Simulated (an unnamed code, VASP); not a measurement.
# Si5C3 in two plane-wave programs, part 2 of 2

Aim: how closely do two programs agree when they are given the same cell, functional and k mesh? The cell is generated by rule, not measured, and may not be a known phase. The cell is taken from a series of runs on this material, whose earlier steps may have relaxed, scaled, displaced or heated it; both programs get it as it stands.

VASP 6.6.1 and the unnamed code.

So far: The starting structure; VASP: zone-centre phonons, PBEsol.

## (2) VASP: zone-centre phonons, PBEsol (continued)

Level of this step: PBEsol; plane waves and PAW (C, Si); invented cell (VASP).

Numbers of over 12 decimals in the logs are rounded to 6 here.

Parts of OUTCAR (step 2):

```text
ion  position               nearest neighbor table
   1  0.025  0.025  0.018-   3 1.57   6 1.91   7 1.95   8 1.95
   2  0.475  0.475  0.018-   3 1.57   6 1.91   7 1.95   8 1.95
   3  0.250  0.250  0.187-   1 1.57   2 1.57   4 1.97   5 1.97
   4  0.462  0.038  0.457-   3 1.97   6 2.26   7 2.36   8 2.36   5 2.83   5 2.95   5 2.95
   5  0.038  0.462  0.457-   3 1.97   6 2.26   7 2.36   8 2.36   4 2.83   4 2.95   4 2.95
   6  0.750  0.750  0.223-   1 1.91   2 1.91   4 2.26   5 2.26   7 3.01   8 3.01   7 3.01   8 3.01

  LATTYP: Found a base centered orthorhombic cell.
 ALAT       =     5.8112583752
 B/A-ratio  =     1.1481450598
 C/A-ratio  =     0.8731766814

 Subroutine GETGRP returns: Found  4 space group operations
 (whereof  2 operations were pure point group operations)

The static configuration has the point symmetry C_1h.
 The point group associated with its full space group is C_2v.

 Found     52 irreducible k-points:

   k-points           NKPTS =     52   k-points in BZ     NKDIM =     52   number of bands    NBANDS=     24

   dimension x,y,z NGX =    36 NGY =   36 NGZ =   42
   dimension x,y,z NGXF=    72 NGYF=   72 NGZF=   84

   ENCUT  =  600.0 eV  44.10 Ry    6.64 a.u.   8.84  8.84 10.13*2*pi/ulx,y,z

   NELECT =      32.0000    total number of electrons

 k-points in reciprocal lattice and weights: Automatic mesh
   0.00000000  0.00000000  0.00000000       0.005
   0.16666667  0.00000000  0.00000000       0.019
   0.33333333  0.00000000  0.00000000       0.019
   0.50000000  0.00000000  0.00000000       0.009
   0.16666667  0.16666667  0.00000000       0.009
   0.33333333  0.16666667  0.00000000       0.019
   0.50000000  0.16666667  0.00000000       0.019
  -0.33333333  0.16666667  0.00000000       0.019
  -0.16666667  0.16666667  0.00000000       0.009
[...]
-0.33333333  0.33333333  0.50000000       0.009
   0.50000000  0.50000000  0.50000000       0.005

 average (electrostatic) potential at core
       1 -46.6444       2 -46.6444       3 -47.1786       4 -80.6138       5 -80.6138
       6 -80.3903       7 -80.9818       8 -80.9818

[...]
3.08189      3.08189      1.13233         0.000000      0.000000      0.005903
      3.23407      0.87511      4.16211        -0.000000      0.000000     -0.007326
      0.87511      3.23407      4.16211        -0.000000      0.000000     -0.007326
 -----------------------------------------------------------------------------------
    total drift:                               -0.000000     -0.000000     -0.000221

 Eigenvectors and eigenvalues of the dynamical matrix
 ----------------------------------------------------

   1 f  =   26.549443 THz   166.815067 2PiTHz  885.594077 cm-1   109.799622 meV
             X         Y         Z           dx          dy          dz
      0.100789  0.100789  0.089295     0.333444    0.333444    0.124877
      1.953801  1.953801  0.089295     0.333444    0.333444   -0.124877
      1.027295  1.027295  0.947900    -0.503852   -0.503852   -0.000000
      2.026364  0.028226  2.319864    -0.005588   -0.005588    0.000000
      0.028226  2.026364  2.319864    -0.005588   -0.005588    0.000000
      3.081885  3.081885  1.132329    -0.089401   -0.089401   -0.000000
      3.234074  0.875106  4.162110     0.003490   -0.010106   -0.000000
      0.875106  3.234074  4.162110    -0.010106    0.003490    0.000000

   2 f  =   23.727221 THz   149.082529 2PiTHz  791.454913 cm-1    98.127859 meV
             X         Y         Z           dx          dy          dz
      0.100789  0.100789  0.089295    -0.259208   -0.259208   -0.393015
      1.953801  1.953801  0.089295     0.259208    0.259208   -0.393015
      1.027295  1.027295  0.947900     0.000000   -0.000000    0.629096
      2.026364  0.028226  2.319864    -0.056122    0.056122   -0.034034
      0.028226  2.026364  2.319864     0.056122   -0.056122   -0.034034
      3.081885  3.081885  1.132329    -0.000000   -0.000000    0.020757
      3.234074  0.875106  4.162110     0.000000   -0.000000    0.074882
      0.875106  3.234074  4.162110     0.000000    0.000000    0.074882

   3 f  =   23.211107 THz   145.839690 2PiTHz  774.239207 cm-1    95.993384 meV
             X         Y         Z           dx          dy          dz
      0.100789  0.100789  0.089295    -0.395774   -0.395774    0.346084
      1.953801  1.953801  0.089295     0.395774    0.395774    0.346084
      1.027295  1.027295  0.947900     0.000000   -0.000000   -0.201103
      2.026364  0.028226  2.319864     0.017062   -0.017062    0.001513
      0.028226  2.026364  2.319864    -0.017062    0.017062    0.001513
      3.081885  3.081885  1.132329    -0.000000    0.000000   -0.303432
      3.234074  0.875106  4.162110     0.000000   -0.000000   -0.010509
      0.875106  3.234074  4.162110    -0.000000    0.000000   -0.010509

   4 f  =   20.863980 THz   131.092250 2PiTHz  695.947448 cm-1    86.286448 meV
             X         Y         Z           dx          dy          dz
      0.100789  0.100789  0.089295    -0.197278   -0.197278    0.512059
      1.953801  1.953801  0.089295    -0.197278   -0.197278   -0.512059
      1.027295  1.027295  0.947900    -0.196563   -0.196563   -0.000000
      2.026364  0.028226  2.319864     0.008580    0.008580    0.000000
      0.028226  2.026364  2.319864     0.008580    0.008580    0.000000
      3.081885  3.081885  1.132329     0.344249    0.344249    0.000000
      3.234074  0.875106  4.162110    -0.022004    0.046714   -0.000000
      0.875106  3.234074  4.162110     0.046714   -0.022004   -0.000000

   5 f  =   20.304585 THz   127.577471 2PiTHz  677.288058 cm-1    83.972979 meV
             X         Y         Z           dx          dy          dz
      0.100789  0.100789  0.089295     0.403666   -0.403666   -0.000000
      1.953801  1.953801  0.089295     0.403666   -0.403666    0.000000
      1.027295  1.027295  0.947900    -0.286860    0.286860    0.000000
      2.026364  0.028226  2.319864     0.047712   -0.047712    0.027682
      0.028226  2.026364  2.319864     0.047712   -0.047712   -0.027682
      3.081885  3.081885  1.132329    -0.021740    0.021740   -0.000000
      3.234074  0.875106  4.162110    -0.217707    0.196548    0.000000
      0.875106  3.234074  4.162110    -0.196548    0.217707   -0.000000

   6 f  =   18.524949 THz   116.395685 2PiTHz  617.925774 cm-1    76.612997 meV
             X         Y         Z           dx          dy          dz
      0.100789  0.100789  0.089295    -0.480639    0.480639    0.000000
      1.953801  1.953801  0.089295     0.480639   -0.480639    0.000000
      1.027295  1.027295  0.947900     0.000000   -0.000000    0.000000
      2.026364  0.028226  2.319864     0.032500    0.032500    0.000000
      0.028226  2.026364  2.319864    -0.032500   -0.032500   -0.000000
      3.081885  3.081885  1.132329    -0.000000   -0.000000   -0.000000
      3.234074  0.875106  4.162110    -0.000000    0.000000    0.189367
      0.875106  3.234074  4.162110    -0.000000    0.000000   -0.189367

   7 f  =   16.942256 THz   106.451336 2PiTHz  565.132839 cm-1    70.067510 meV
             X         Y         Z           dx          dy          dz
      0.100789  0.100789  0.089295     0.143489   -0.143489   -0.000000
      1.953801  1.953801  0.089295     0.143489   -0.143489    0.000000
      1.027295  1.027295  0.947900     0.461032   -0.461032   -0.000000
      2.026364  0.028226  2.319864    -0.268628    0.268628    0.034839
      0.028226  2.026364  2.319864    -0.268628    0.268628   -0.034839
      3.081885  3.081885  1.132329     0.273523   -0.273523   -0.000000
      3.234074  0.875106  4.162110    -0.128888    0.096484   -0.000000
      0.875106  3.234074  4.162110    -0.096484    0.128888    0.000000

   8 f  =   16.724665 THz   105.084172 2PiTHz  557.874790 cm-1    69.167628 meV
             X         Y         Z           dx          dy          dz
      0.100789  0.100789  0.089295    -0.108698   -0.108698   -0.369581
      1.953801  1.953801  0.089295     0.108698    0.108698   -0.369581
      1.027295  1.027295  0.947900     0.000000    0.000000   -0.608576
      2.026364  0.028226  2.319864     0.194557   -0.194557    0.156192
      0.028226  2.026364  2.319864    -0.194557    0.194557    0.156192
      3.081885  3.081885  1.132329     0.000000   -0.000000    0.158522
      3.234074  0.875106  4.162110    -0.000000    0.000000    0.204772
      0.875106  3.234074  4.162110     0.000000   -0.000000    0.204772

   9 f  =   16.062387 THz   100.922955 2PiTHz  535.783567 cm-1    66.428666 meV
             X         Y         Z           dx          dy          dz
      0.100789  0.100789  0.089295    -0.085480    0.085480   -0.000000
      1.953801  1.953801  0.089295    -0.085480    0.085480    0.000000
      1.027295  1.027295  0.947900    -0.364661    0.364661    0.000000
      2.026364  0.028226  2.319864    -0.117793    0.117793    0.297934
      0.028226  2.026364  2.319864    -0.117793    0.117793   -0.297934
      3.081885  3.081885  1.132329     0.479715   -0.479715   -0.000000
      3.234074  0.875106  4.162110     0.060930   -0.045328    0.000000
      0.875106  3.234074  4.162110     0.045328   -0.060930   -0.000000

  10 f  =   15.800768 THz    99.279153 2PiTHz  527.056886 cm-1    65.346696 meV
             X         Y         Z           dx          dy          dz
      0.100789  0.100789  0.089295     0.120936    0.120936    0.348828
      1.953801  1.953801  0.089295     0.120936    0.120936   -0.348828
      1.027295  1.027295  0.947900     0.287502    0.287502    0.000000
      2.026364  0.028226  2.319864    -0.002420   -0.002420    0.000000
      0.028226  2.026364  2.319864    -0.002420   -0.002420   -0.000000
      3.081885  3.081885  1.132329    -0.274905   -0.274905   -0.000000
      3.234074  0.875106  4.162110    -0.340245    0.273971   -0.000000
      0.875106  3.234074  4.162110     0.273971   -0.340245   -0.000000

  11 f  =   14.295703 THz    89.822548 2PiTHz  476.853307 cm-1    59.122248 meV
             X         Y         Z           dx          dy          dz
      0.100789  0.100789  0.089295    -0.045097   -0.045097    0.137378
      1.953801  1.953801  0.089295     0.045097    0.045097    0.137378
      1.027295  1.027295  0.947900    -0.000000    0.000000    0.058604
      2.026364  0.028226  2.319864     0.177508   -0.177508   -0.502812
    [... 145 further lines ...]
      3.234074  0.875106  4.162110    -0.226354   -0.559359   -0.000000
      0.875106  3.234074  4.162110     0.559359    0.226354   -0.000000

 ELASTIC MODULI CONTR FROM IONIC RELAXATION (kBar)
 Direction    XX          YY          ZZ          XY          YZ          ZX
 --------------------------------------------------------------------------------
 XX        -597.3256   -562.5848    615.0833   -111.3960     -0.0000      0.0000
 YY        -562.5848   -597.3256    615.0833   -110.5366     -0.0000      0.0000
 ZZ         615.0833    615.0833   -934.2848    214.1428      0.0000     -0.0000
 XY        -111.3960   -110.5366    214.1428   -683.7706     -0.0000      0.0000
 YZ          -0.0000     -0.0000      0.0000     -0.0000   -762.1235    170.1165
 ZX           0.0000      0.0000     -0.0000      0.0000    170.1165   -765.8987
 --------------------------------------------------------------------------------
```

## (3) the unnamed code: zone-centre phonons, PBEsol

The unnamed code runs on its PAW soft_1 files.

The same cell, functional, mesh and smearing now go to the unnamed code, which takes its cutoff from its data sets.

input.yaml reads:

```yaml
crystal:
  lattice:
    - [4.4135575779, -0.3043773736, 0.0]
    - [-0.3043773736, 4.4135575779, 0.0]
    - [0.0, 0.0, 5.0742553026]
  atoms:
    - { symbol: C, position: [0.0245276808, 0.0245276808, 0.0175976431] }
    - { symbol: C, position: [0.4754723192, 0.4754723192, 0.0175976431] }
    - { symbol: C, position: [0.25, 0.25, 0.1868057437] }
    - { symbol: Si, position: [0.4617598964, 0.0382401036, 0.4571831303] }
    - { symbol: Si, position: [0.0382401036, 0.4617598964, 0.4571831303] }
    - { symbol: Si, position: [0.75, 0.75, 0.2231516982] }
    - { symbol: Si, position: [0.75, 0.25, 0.8202405058] }
    - { symbol: Si, position: [0.25, 0.75, 0.8202405058] }
kpoints:
  mp_grid: { grid: [6, 6, 6] }
hamiltonian:
  xc: pbesol
  pseudopotentials: { kind: paw, paw: { folder: soft_1 }, xc_functional: pbe }
scf:
  occupations: { method: gaussian, width: 0.02 }
output:
  eigenvalues: true
phonons:
  method: dfpt
```

Run with:

```
$ dft run input.yaml --threads 4 --pin off --max-ram 16384MiB --backend cpu --events-out ev --progress --plain --runs-dir out
```

The log of the run:

```text
Engine: dft, aarch64-unknown-linux-gnu
Pseudopotentials: kind: paw
Pseudopotential: C, paw, valence charge 4, recommended cutoff 420 eV (normal), soft_1/C.paw
Pseudopotential: Si, paw, valence charge 4, recommended cutoff 420 eV (normal), soft_1/Si.paw
Functional definition: PBEsol
  exchange = pbesol_x
  correlation = pbesol_c
Crystal: 8 atoms, lattice volume = 98.374 Å³
Basis set: ecut = 420 eV, 1939 PW (Γ), exchange–correlation on 60×60×72 points (8 copies of the dense FFT grid, shifted against one another)
Bands: 24, of which v1, the nominal top of the filled ones, is band 16 counted from 1 (15 counted from 0)
Symmetry: 4 space group operations
k-points: 112 of 216 (irreducible under 1 space group operation, time reversal used)
Non-local potential: C, projectors of the file, l = 0: 2, l = 1: 2, l = 2: 1
Non-local potential: Si, projectors of the file, l = 0: 2, l = 1: 2, l = 2: 1
PAW form: soft (Blöchl's): semilocal exchange-correlation on the pseudo side does not see the compensation charge
PAW frozen core: C, regenerated for the run's functional, and the local potential with it (the file was generated under x = pbe(κ = 0.804, μ = 0.219515), c = pbe(β = 0.066725))
PAW frozen core: Si, regenerated for the run's functional, and the local potential with it (the file was generated under x = pbe(κ = 0.804, μ = 0.219515), c = pbe(β = 0.066725))
PAW one-centre angular grid: C, 110 points (default); XC on 64 Gauss nodes
PAW one-centre angular grid: Si, 110 points (default); XC on 64 Gauss nodes
Initial density: superposition of atomic densities (chi_scale 0.1, normalization cell, long waves kept (reshape's long-wave potential 0.12 eV rms))
Initial wavefunctions: pseudopotential atomic-orbital guess
Functional: x = pbesol(κ = 0.804, μ = 0.123457), c = pbesol(β = 0.046)
SCF iter   1: F=—  HF=-3845.757125 eV  |F-HF|=—  |Δ(HF+E_count)|=         —  Δρ=7.51e-2  dr2=5.81e0  ethr=3.10e-3  ⟨swp⟩=7.5  Hψ=16359  notcnv=0
preconditioner: auto → Kerker (q_TF=auto, 2.263 Å⁻¹)  [metal: Δε(μ)=0.002 eV  Ē_g=10.211 eV  σ=0.020 eV  W_gap=0.06  n_scr=22 (ndim 8)  ℏωp=21.2 eV  f_vac=0.000  D(μ)=6.33/eV (n_scr^D=72)]
SCF iter   2: F=—  HF=-3844.400347 eV  |F-HF|=—  |Δ(HF+E_count)|=    1.36e0  Δρ=3.77e-2  dr2=1.37e0  ethr=3.10e-3  ⟨swp⟩=2.6  Hψ=6036  notcnv=0  defer=302
SCF iter   3: F=—  HF=-3843.992009 eV  |F-HF|=—  |Δ(HF+E_count)|=   4.08e-1  Δρ=8.84e-3  dr2=8.80e-2  ethr=3.10e-3  ⟨swp⟩=3.0  Hψ=4745  notcnv=0  defer=302
SCF iter   4: F=—  HF=-3843.971490 eV  |F-HF|=—  |Δ(HF+E_count)|=   2.05e-2  Δρ=1.96e-3  dr2=3.89e-3  ethr=2.75e-4  ⟨swp⟩=3.0  Hψ=4703  notcnv=0  defer=301
SCF iter   5: F=—  HF=-3843.971409 eV  |F-HF|=—  |Δ(HF+E_count)|=   8.13e-5  Δρ=7.83e-4  dr2=6.98e-4  ethr=1.22e-5  ⟨swp⟩=2.0  Hψ=4725  notcnv=0  defer=301
SCF iter   6: F=—  HF=-3843.971397 eV  |F-HF|=—  |Δ(HF+E_count)|=   1.17e-5  Δρ=1.16e-4  dr2=1.67e-5  ethr=2.18e-6  ⟨swp⟩=2.3  Hψ=4078  notcnv=0  defer=301
SCF iter   7: F=—  HF=-3843.971402 eV  |F-HF|=—  |Δ(HF+E_count)|=   4.69e-6  Δρ=2.78e-5  dr2=1.55e-6  ethr=5.23e-8  ⟨swp⟩=2.7  Hψ=4119  notcnv=0  defer=301
SCF iter   8: F=—  HF=-3843.971402 eV  |F-HF|=—  |Δ(HF+E_count)|=   8.62e-7  Δρ=6.57e-6  dr2=7.96e-8  ethr=4.85e-9  ⟨swp⟩=2.3  Hψ=4088  notcnv=0  defer=301
SCF iter   9: F=—  HF=-3843.971402 eV  |F-HF|=—  |Δ(HF+E_count)|=   2.06e-9  Δρ=1.25e-6  dr2=2.09e-9  ethr=2.49e-10  ⟨swp⟩=2.4  Hψ=4057  notcnv=0  defer=301
SCF iter  10: F=—  HF=-3843.971402 eV  |F-HF|=—  |Δ(HF+E_count)|=  3.14e-11  Δρ=2.08e-7  dr2=4.74e-11  ethr=6.53e-12  ⟨swp⟩=2.6  Hψ=4212  notcnv=0  defer=301
SCF iter  11: F=-3843.971402 eV  HF=-3843.971402 eV  |F-HF|=4.55e-13  |Δ(HF+E_count)|=  9.09e-13  Δρ=4.70e-8  dr2=2.56e-12  ethr=1.00e-12  ⟨swp⟩=13.3  Hψ=16183  notcnv=0
SCF 1 converged in 11 iterations: F = -3843.971402 eV  dr2 = 2.56e-12
  greatest PAW one-centre occupation: 0.646 electrons in one spin orbital (limit 2), on the C atom at site 2 (counted from 0), in its partial waves of l = 0
DFPT response loops at Γ: preconditioner auto → Kerker (q_TF=auto, 2.263 Å⁻¹) (partly filled bands, converged f_vac=0.000); β = 1.00, the filter's whole step (`scf.mixing.beta` (0.50) is not read by the response loops under this deck's `scf.mixing.preconditioner`; to damp them name `kerker` or `kerker_dos`, under which they read `scf.mixing.beta`, and type it under 1.00, their step now; both keys bind the ground state too); Broyden in place of MSR1
SCF converged after 11 iterations
Free energy (F): -3843.971402 eV
Harris-Foulkes:  -3843.971402 eV  (|F-HF|=4.55e-13)
Internal energy: -3843.969807 eV  (E = F + TS)
E sigma→0 (E₀):  -3843.970605 eV
Entropy (-TS):   -0.001596 eV (-0.199 meV/atom)
Fermi energy:    10.088527 eV
--- Per-component energies (eV) ---
  E_band       = 92.001255
  E_kinetic    = 471.710852
  E_local      = -417.778477  (includes V_loc(G=0)·N_el)
  E_nonlocal   = 182.968090
  E_hartree    = 151.624715
  E_xc         = -423.978049
  E_vxc        = -418.098251  (∫ρ·V_xc dr)
  E_paw        = -2775.809286  (= ΣΔE_a)
  E_vpaw       = -30.050609  (= ΣTr[D̂ρ^β])
  E_aug_tail   = 0.000237  (compensation charges beyond the density's cutoff)
  E_ewald      = -1032.928993
  E_core_change = 0.221105  (= ΣΔE_core)
  E_smearing   = -0.001596  (= −TS)
  E_closure    = 0.000000  (closes the sum)
  Σ components = -3843.971402   (vs F -3843.971402, Δ=0.00e0)
--- Band table (eV; the first three rows and the last of 112) ---
  k-point 0: bands = [... 12 lower, 6.3227, 8.5724, 9.0255, 9.0281, 9.7601, 9.8171, 9.8877, 10.2304, ... 4 higher]
  k-point 1: bands = [... 12 lower, 6.2760, 7.8058, 9.0524, 9.3813, 10.1667, 10.3348, 10.4914, 10.5831, ... 4 higher]
  k-point 2: bands = [... 12 lower, 6.2167, 6.4291, 8.5420, 9.7432, 11.3740, 11.5623, 11.6964, 11.9146, ... 4 higher]
  k-point 111: bands = [... 12 lower, 7.5843, 7.6280, 8.2507, 9.0659, 10.2423, 11.8174, 12.3593, 13.3464, ... 4 higher]
--- Phonons (Γ-DFPT): 11 representative perturbations + reference, on 112 of 216 k-points (Σ response iterations 33) ---
  k mesh reduced under 1 symmetry operation, with k and −k counted as one. Each operation leaves every solved perturbation unchanged. A smaller set is not used because it would not reduce the number of displacements times k-points to solve
  ASR residual: 2.137e-5 → 0.000e0 eV/Å²; symmetrization residual: 8.417e-7 eV/Å²
  ASR residual per site (eV/Å²): 1.47e-5 1.47e-5 1.18e-5 1.44e-5 1.44e-5 1.81e-5 2.14e-5 2.14e-5
  Γ frequencies (cm⁻¹): -159.20 0.00 0.00 0.00 124.86 174.53 194.11 244.93 301.80 315.86 402.60 410.10 423.77 476.49 527.05 535.44 557.25 564.02 616.79 675.89 693.93 773.54 786.27 878.37
  non-analytic LO–TO correction: not included (Born effective charges unavailable; polar crystals: no LO–TO splitting at Γ)
```

Run time: 62 s. Hardware: 4 threads of Arm Neoverse V2, shared host; peak memory 1.1 GiB.

The column dr2 measures how far the density is from self-consistency, as an energy; F and HF (Harris–Foulkes) agree once it is small.

## (4) Comparison

Known differences besides the potentials themselves: the cutoff is 420 eV in the unnamed code and 600 eV in VASP; the unnamed code makes its cores anew for this functional, VASP keeps those of its PBE data sets. Total energies have different zeros and are not compared.

Compared:

| quantity | unnamed code | VASP | difference |
| --- | --- | --- | --- |
| optical mode 1 (imaginary, printed as negative) (cm⁻¹) | -159.2 | -157.2 | -2.0 |
| optical mode 2 (cm⁻¹) | 124.9 | 125.4 | -0.47 % |
| optical mode 3 (cm⁻¹) | 174.5 | 166.3 | +4.95 % |
| optical mode 4 (cm⁻¹) | 194.1 | 193.7 | +0.20 % |
| optical mode 5 (cm⁻¹) | 244.9 | 244.4 | +0.22 % |
| optical mode 6 (cm⁻¹) | 301.8 | 301.8 | -0.01 % |
| optical mode 7 (cm⁻¹) | 315.9 | 316.0 | -0.03 % |
| optical mode 8 (cm⁻¹) | 402.6 | 399.1 | +0.88 % |
| optical mode 9 (cm⁻¹) | 410.1 | 410.8 | -0.17 % |
| optical mode 10 (cm⁻¹) | 423.8 | 424.0 | -0.05 % |
| optical mode 11 (cm⁻¹) | 476.5 | 476.9 | -0.08 % |
| optical mode 12 (cm⁻¹) | 527.0 | 527.1 | +0.00 % |
| optical mode 13 (cm⁻¹) | 535.4 | 535.8 | -0.06 % |
| optical mode 14 (cm⁻¹) | 557.2 | 557.9 | -0.11 % |
| optical mode 15 (cm⁻¹) | 564.0 | 565.1 | -0.20 % |
| optical mode 16 (cm⁻¹) | 616.8 | 617.9 | -0.18 % |
| optical mode 17 (cm⁻¹) | 675.9 | 677.3 | -0.21 % |
| optical mode 18 (cm⁻¹) | 693.9 | 695.9 | -0.29 % |
| optical mode 19 (cm⁻¹) | 773.5 | 774.2 | -0.09 % |
| optical mode 20 (cm⁻¹) | 786.3 | 791.5 | -0.66 % |
| optical mode 21 (cm⁻¹) | 878.4 | 885.6 | -0.82 % |

Modes are paired by rising frequency, not by their patterns, so a pair may set unlike modes beside each other; they are those without the splitting of longitudinal modes.

## (5) Results

```
r.m.s. difference of the optical zone-centre modes, each program's sorted by frequency (zone-centre phonons, PBEsol) : 2.9 cm⁻¹
difference in optical mode 3 (zone-centre phonons, PBEsol)                                                           : +5.0 %
```

The r.m.s. difference of the optical zone-centre modes, each program's sorted by frequency is 2.9 cm⁻¹ (zone-centre phonons, PBEsol). Among the rows given in per cent, the largest difference of the zone-centre phonons, PBEsol pair is in optical mode 3, +5.0 %. How closely two codes agree says nothing of how well the functional describes the real material.

[Lines on the potential files, build, host, timing and source positions are cut from VASP's logs without a mark.]

[Logs are printed without paths, hosts, clocks, repeated set-up lines and the standing remarks that a program may print on its own settings, such as how far it seeks lower states.]

[Hosts, paths, dates, database ids (printed as entryN), source tags and the programs' standing remarks are cut or masked in the printed files.]

[VASP runs that did not converge can be left out without a line of their own.]
